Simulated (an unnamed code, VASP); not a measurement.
**Cross-check of HfGe2N4 between VASP and the unnamed code**

One calculation is typed for both programs; each brings its own data sets. How far apart do they land? Of the first pair: The structure shown is the start of the unnamed-code relaxation below; VASP solves that cell, so the two are compared at the walk's first step.

Program: the unnamed code. Level of theory: plane waves, with VASP 6.6.1 beside it; PBE. Results are calculated unless marked as measured.

**1. Set-up**

The cell holds 7 atoms: 1 Hf, 4 N and 2 Ge. Cell: a = 3.083 Å, b = 3.083 Å, c = 41.800 Å, α = 90.0°, β = 90.0°, γ = 120.0°. Vacuum lies along c.

Coordinates:

```
Hf N Ge
1.0
     3.08311    0.00000    0.00000
    -1.54156    2.67006    0.00000
     0.00000    0.00000   41.80000
Hf N Ge
1 4 2
Direct
  0.00000 0.00000 0.50000
  0.33333 0.66667 0.53538
  0.66667 0.33333 0.46462
  0.66667 0.33333 0.58761
  0.33333 0.66667 0.41239
  0.33333 0.66667 0.57885
  0.66667 0.33333 0.42115
```

**2. The unnamed code: relaxation, PBE**

The unnamed code runs on its PAW soft_1 files.

The two programs are compared at the cell with which this relaxation starts, whose forces are those of its first step.

Input file input.yaml:

```yaml
crystal:
  lattice:
    - [3.0831142, 0.0, 0.0]
    - [-1.5415571, 2.67005522, 0.0]
    - [0.0, 0.0, 41.8]
  atoms:
    - { symbol: Hf, position: [0.0, 0.0, 0.5] }
    - { symbol: "N", position: [0.3333333333, 0.6666666667, 0.5353775789] }
    - { symbol: "N", position: [0.6666666667, 0.3333333333, 0.4646224211] }
    - { symbol: Ge, position: [0.3333333333, 0.6666666667, 0.5788536555] }
    - { symbol: Ge, position: [0.6666666667, 0.3333333333, 0.4211463445] }
    - { symbol: "N", position: [0.6666666667, 0.3333333333, 0.5876126502] }
    - { symbol: "N", position: [0.3333333333, 0.6666666667, 0.4123873498] }
  periodic: [true, true, false]
kpoints:
  mp_grid: { grid: [9, 9, 1] }
hamiltonian:
  xc: pbe
  pseudopotentials: { kind: paw, paw: { folder: soft_1 } }
scf:
  occupations: { method: fermi_dirac, width: 0.02 }
relax:
  f_tol: 0.01
  max_steps: 100
  cell: {}
output:
  write_density: true
  write_potential: true
  elf: true
  volumetric_format: npy
```

Command:

```
$ dft run input.yaml --threads 4 --pin off --max-ram 17510MiB --backend cpu --events-out ev --progress --plain --runs-dir out
```

Numbers of over 12 decimals in the logs are rounded to 6 here.

Output:

```text
Engine: dft, aarch64-unknown-linux-gnu
Pseudopotentials: kind: paw
Pseudopotential: Hf, paw, valence charge 26, recommended cutoff 420 eV (normal), soft_1/Hf.paw
Pseudopotential: N, paw, valence charge 5, recommended cutoff 420 eV (normal), soft_1/N.paw
Pseudopotential: Ge, paw, valence charge 14, recommended cutoff 420 eV (normal), soft_1/Ge.paw
Functional definition: PBE
  parameter kappa = 0.804
  parameter beta = 0.066725
  exchange = pbe_x(kappa = kappa, mu = beta*pi^2/3)
  correlation = pbe_c(beta = beta)
Crystal: 7 atoms, lattice volume = 344.101 Å³
Basis set: ecut = 420 eV, 6703 PW (Γ), exchange–correlation on 48×48×576 points (8 copies of the dense FFT grid, shifted against one another)
Bands: 45, of which v1, the nominal top of the filled ones, is band 37 counted from 1 (36 counted from 0)
Symmetry: 12 space group operations
Space group: P-3m1 (ITA 164), of the structure as read, at distance tolerance 7.0e-5 Å
k-points: 12 of 81
Non-local potential: Hf, projectors of the file, l = 0: 3, l = 1: 2, l = 2: 2, l = 3: 3
Non-local potential: N, projectors of the file, l = 0: 2, l = 1: 2, l = 2: 1
Non-local potential: Ge, projectors of the file, l = 0: 2, l = 1: 2, l = 2: 3, l = 3: 1
PAW form: soft (Blöchl's): semilocal exchange-correlation on the pseudo side does not see the compensation charge
PAW one-centre angular grid: Hf, 590 points (default); XC on 64 Gauss nodes
PAW one-centre angular grid: N, 110 points (default); XC on 64 Gauss nodes
PAW one-centre angular grid: Ge, 590 points (default); XC on 64 Gauss nodes
Initial density: superposition of atomic densities (neutral atoms: chi_scale 0, normalization atom)
Initial wavefunctions: pseudopotential atomic-orbital guess
Functional: x = pbe(κ = 0.804, μ = 0.219515), c = pbe(β = 0.066725)
SCF iter   1: F=—  HF=-25858.097588 eV  |F-HF|=—  |Δ(HF+E_count)|=         —  Δρ=8.87e-2  dr2=3.27e1  ethr=3.10e-3  ⟨swp⟩=11.8  Hψ=3400  notcnv=0
preconditioner: auto → Resta (q_TF=auto, 2.112 Å⁻¹)  ε∞=1.8  [insulator: Δε(μ)=2.615 eV  Ē_g=19.121 eV  σ=0.020 eV  W_gap=1.00  n_scr=28 (ndim 8)  ℏωp=17.0 eV  f_vac=0.737  D(μ)=0.00/eV (n_scr^D=0)  ε∞_Penn≈1.8  vacuum switching on, ρ_ref=2.7e-2 e/Å³]
SCF iter   2: F=—  HF=-25851.918262 eV  |F-HF|=—  |Δ(HF+E_count)|=    6.18e0  Δρ=5.65e-2  dr2=1.86e1  ethr=3.10e-3  ⟨swp⟩=5.4  Hψ=1715  notcnv=0  defer=28
preconditioner: auto → LDOS  [insulator: Δε(μ)=0.127 eV  Ē_g=19.575 eV  σ=0.020 eV  W_gap=0.66  n_scr=28 (ndim 8)  ℏωp=17.0 eV  f_vac=0.743  D(μ)=1.69/eV (n_scr^D=12)  ε∞_Penn≈1.8  β→1.0]
SCF iter   3: F=—  HF=-25849.874035 eV  |F-HF|=—  |Δ(HF+E_count)|=    2.04e0  Δρ=2.04e-2  dr2=2.87e0  ethr=3.10e-3  ⟨swp⟩=4.9  Hψ=1460  notcnv=0  defer=33
SCF iter   4: F=—  HF=-25849.363474 eV  |F-HF|=—  |Δ(HF+E_count)|=   5.11e-1  Δρ=6.68e-3  dr2=1.83e-1  ethr=3.10e-3  ⟨swp⟩=3.4  Hψ=926  notcnv=0  defer=41
SCF iter   5: F=—  HF=-25849.370316 eV  |F-HF|=—  |Δ(HF+E_count)|=   6.84e-3  Δρ=2.52e-3  dr2=3.72e-2  ethr=2.48e-4  ⟨swp⟩=4.0  Hψ=1188  notcnv=0  defer=41
SCF iter   6: F=—  HF=-25849.361292 eV  |F-HF|=—  |Δ(HF+E_count)|=   9.02e-3  Δρ=6.04e-4  dr2=1.91e-3  ethr=5.02e-5  ⟨swp⟩=3.8  Hψ=1328  notcnv=0  defer=38
SCF iter   7: F=—  HF=-25849.360973 eV  |F-HF|=—  |Δ(HF+E_count)|=   3.18e-4  Δρ=2.65e-4  dr2=2.78e-4  ethr=2.58e-6  ⟨swp⟩=3.8  Hψ=1175  notcnv=0  defer=36
SCF iter   8: F=—  HF=-25849.361014 eV  |F-HF|=—  |Δ(HF+E_count)|=   4.05e-5  Δρ=9.52e-5  dr2=5.35e-5  ethr=3.76e-7  ⟨swp⟩=3.0  Hψ=1026  notcnv=0  defer=36
SCF iter   9: F=—  HF=-25849.361171 eV  |F-HF|=—  |Δ(HF+E_count)|=   1.58e-4  Δρ=1.52e-5  dr2=8.31e-7  ethr=7.23e-8  ⟨swp⟩=3.1  Hψ=918  notcnv=0  defer=36
SCF iter  10: F=—  HF=-25849.361173 eV  |F-HF|=—  |Δ(HF+E_count)|=   2.00e-6  Δρ=6.90e-6  dr2=2.02e-7  ethr=1.35e-10  ⟨swp⟩=16.2  Hψ=5778  notcnv=0
SCF iter  11: F=-25849.361174 eV  HF=-25849.361174 eV  |F-HF|=3.57e-8  |Δ(HF+E_count)|=   3.99e-7  Δρ=2.49e-6  dr2=2.87e-8  ethr=1.35e-10  ⟨swp⟩=14.9  Hψ=5183  notcnv=0
SCF 1 converged in 11 iterations: F = -25849.361174 eV  dr2 = 2.87e-8
  greatest PAW one-centre occupation: 0.999 electrons in one spin orbital (limit 2), on the Hf atom at site 0 (counted from 0), in its partial waves of l = 0
relax step   1: F+E_penalty+E_count = -25849.36117385 eV  Δ(F+E_penalty+E_count) = +0.000e0 eV  max|allowed force component| = 5.280e0 eV/Å  Δτ_max = 0.0000 Å  P = +14.619 N/m  Ω = 344.101 Å³  fix = [c, alpha, beta]  reactions: c +0.000 N/m  (11 SCF iters, dr2 threshold 1.00e-7 eV, accepted)
Crystal: 7 atoms, lattice volume = 346.832 Å³
Basis set: ecut = 420 eV, 6763 PW (Γ), exchange–correlation on 48×48×576 points (8 copies of the dense FFT grid, shifted against one another)
Initial density: handed on by an earlier stage of this run
Initial wavefunctions: those handed on with the density
iter 1 solved again at ethr=1.69e-3 eV; its pass at ethr=3.10e-3 eV (dr2=1.25e0 eV) is discarded
[...]
iter 1 solved again at ethr=9.91e-8 eV; its pass at ethr=3.10e-3 eV (dr2=7.33e-5 eV) is discarded
SCF iter   1: F=—  HF=-25851.528469 eV  |F-HF|=—  |Δ(HF+E_count)|=         —  Δρ=2.42e-5  dr2=8.70e-8  ethr=9.91e-8  ⟨swp⟩=6.6  Hψ=6299  notcnv=0
preconditioner: auto → Resta (q_TF=auto, 2.093 Å⁻¹)  ε∞=1.7  [insulator: Δε(μ)=1.171 eV  Ē_g=19.323 eV  σ=0.020 eV  W_gap=1.00  n_scr=26 (ndim 8)  ℏωp=16.5 eV  f_vac=0.753  D(μ)=0.00/eV (n_scr^D=0)  ε∞_Penn≈1.7  vacuum switching on, ρ_ref=2.7e-2 e/Å³]
SCF iter   2: F=—  HF=-25851.528722 eV  |F-HF|=—  |Δ(HF+E_count)|=   2.53e-4  Δρ=1.21e-5  dr2=4.00e-8  ethr=1.18e-10  ⟨swp⟩=4.9  Hψ=1826  notcnv=0
SCF iter   3: F=—  HF=-25851.528833 eV  |F-HF|=—  |Δ(HF+E_count)|=   1.12e-4  Δρ=6.29e-6  dr2=1.78e-8  ethr=5.41e-11  ⟨swp⟩=4.6  Hψ=1175  notcnv=0
SCF iter   4: F=—  HF=-25851.528901 eV  |F-HF|=—  |Δ(HF+E_count)|=   6.71e-5  Δρ=1.24e-6  dr2=1.94e-9  ethr=2.40e-11  ⟨swp⟩=4.0  Hψ=980  notcnv=0  defer=3
SCF iter   5: F=—  HF=-25851.528907 eV  |F-HF|=—  |Δ(HF+E_count)|=   6.49e-6  Δρ=2.79e-7  dr2=1.31e-10  ethr=2.62e-12  ⟨swp⟩=4.0  Hψ=1137  notcnv=0  defer=3
SCF iter   6: F=—  HF=-25851.528908 eV  |F-HF|=—  |Δ(HF+E_count)|=   8.55e-7  Δρ=8.89e-8  dr2=2.84e-11  ethr=1.00e-12  ⟨swp⟩=2.6  Hψ=956  notcnv=0  defer=3
SCF iter   7: F=-25851.528908 eV  HF=-25851.528908 eV  |F-HF|=6.31e-9  |Δ(HF+E_count)|=   2.17e-8  Δρ=4.30e-8  dr2=5.48e-12  ethr=1.00e-12  ⟨swp⟩=17.8  Hψ=4236  notcnv=0
SCF 9 converged in 7 iterations: F = -25851.528908 eV  dr2 = 5.48e-12
relax step   9: F+E_penalty+E_count = -25851.52890791 eV  Δ(F+E_penalty+E_count) = -2.012e-4 eV  max|allowed force component| = 9.432e-4 eV/Å  Δτ_max = 0.0000 Å  P = +0.021 N/m  Ω = 362.644 Å³  fix = [c, alpha, beta]  reactions: c +0.000 N/m  stress off target by 2.07e-2 N/m on what of the cell is left free  SCF on the basis re-selected at this cell (its energy is not comparable with the rows above)  (7 SCF iters)
basis re-selected at this cell: Δ(F+E_penalty+E_count) = -2.012e-4 eV, ΔP = +0.002 N/m vs the last step (what re-selecting the basis moved, of the pressure what is left beyond the Pulay correction that the steps carried, after the strain that the cell walked since its last selection, with what the two solves' SCF thresholds leave and, on support functions, any second-order correction that the steps lacked; it is no m [...]
WARN: The output density's exchange-correlation potential varies sharply where the density is thin. Do not read a vacuum level from v_tot or v_xc, or from such a field of the output density. On a cell that repeats whose density bears no net charge and no dipole along the vacuum's axis use v_es (v_loc + v_h of the components); under efield.dipole_correction with no amplitude use v_es + v_field, which holds any externa [...]
SCF converged after 7 iterations
Free energy (F): -25851.528908 eV
Harris-Foulkes:  -25851.528908 eV  (|F-HF|=6.31e-9)
Internal energy: -25851.528908 eV  (E = F + TS)
E sigma→0 (E₀):  -25851.528908 eV
Fermi energy:    -5.742887 eV
--- Per-component energies (eV) ---
  E_band       = -1611.115597
  E_kinetic    = 1104.212501
  E_local      = -451920.090007  (includes V_loc(G=0)·N_el)
  E_nonlocal   = 649.201793
  E_hartree    = 224993.927220
  E_xc         = -644.603544
  E_vxc        = -682.908892  (∫ρ·V_xc dr)
  E_paw        = -12250.891865  (= ΣΔE_a)
  E_vpaw       = -749.389289  (= ΣTr[D̂ρ^β])
  E_aug_tail   = 0.003595  (compensation charges beyond the density's cutoff)
  E_ewald      = 212216.711400
  E_smearing   = -0.000000  (= −TS)
  E_closure    = 0.000000  (closes the sum)
  Σ components = -25851.528908   (vs F -25851.528908, Δ=0.00e0)
--- Forces (eV/Å), atoms counted from 1 ---
  atom   1  Hf     0.00000000     0.00000000     0.00000000
  atom   2  N      0.00000000    -0.00000000     0.00052117
  atom   3  N      0.00000000     0.00000000    -0.00052117
  atom   4  Ge    -0.00000000    -0.00000000    -0.00094322
  atom   5  Ge    -0.00000000     0.00000000     0.00094322
  atom   6  N      0.00000000     0.00000000     0.00014939
  atom   7  N     -0.00000000    -0.00000000    -0.00014939
  max |Σ_I F_I| component: 2.78e-17 eV/Å
--- 2D stress c σ (N/m, compression-positive) ---
        0.020693      -0.000000      -0.000000
       -0.000000       0.020693      -0.000000
       -0.000000      -0.000000       0.000000
  P = ½ c Tr σ = 0.0207 N/m
--- Band table (eV; the first three rows and the last of 12) ---
  k-point 0: bands = [... 33 lower, -8.3810, -7.3002, -6.3352, -6.3352, -5.1645, -4.5097, -2.4965, -2.4965, ... 4 higher]
  k-point 1: bands = [... 33 lower, -8.3505, -7.1135, -7.0137, -6.5613, -4.3269, -3.9353, -2.6737, -2.1340, ... 4 higher]
  k-point 2: bands = [... 33 lower, -8.4653, -7.6426, -7.2457, -6.9399, -4.0168, -3.0972, -2.4686, -1.7398, ... 4 higher]
  k-point 11: bands = [... 33 lower, -9.4778, -7.5930, -7.4904, -7.4904, -2.2623, -1.8777, -1.8777, -0.1153, ... 4 higher]
  ° read free of the cell's end (the report's vacuum.weakly_bound_levels)
--- Relaxed structure (7 steps of the walk, 7 accepted, 2 SCFs on fresh bases) ---
  F+E_penalty+E_count = -25851.52890791 eV   max|allowed force component| = 9.432e-4 eV/Å   (the final SCF, on the basis selected at the relaxed cell)
  cell:  # Å, volume = 362.6445 Å³
    - [3.165097, 0.0, 0]
    - [-1.582549, 2.741055, 0]
    - [0, 0, 41.8]
  atoms:
    - { symbol: Hf, position: [0, 0, 0.5] }
    - { symbol: N, position: [0.333333, 0.666667, 0.528041] }
    - { symbol: N, position: [0.666667, 0.333333, 0.471959] }
    - { symbol: Ge, position: [0.333333, 0.666667, 0.572977] }
    - { symbol: Ge, position: [0.666667, 0.333333, 0.427023] }
    - { symbol: N, position: [0.666667, 0.333333, 0.586779] }
    - { symbol: N, position: [0.333333, 0.666667, 0.413221] }
```

It took 30 s on 4 threads of Arm Neoverse V2, shared host; peak memory 0.92 GiB.

The column dr2 measures how far the density is from self-consistency, as an energy; F and HF (Harris–Foulkes) agree once it is small.

[end of part 1 of 2]

[Lines on the potential files, build, host, timing and source positions are cut from VASP's logs without a mark.]

[Logs are printed without paths, hosts, clocks, repeated set-up lines and the standing remarks that a program may print on its own settings, such as how far it seeks lower states.]

[Hosts, paths, dates, database ids (printed as entryN), source tags and the programs' standing remarks are cut or masked in the printed files.]

[VASP runs that did not converge can be left out without a line of their own.]
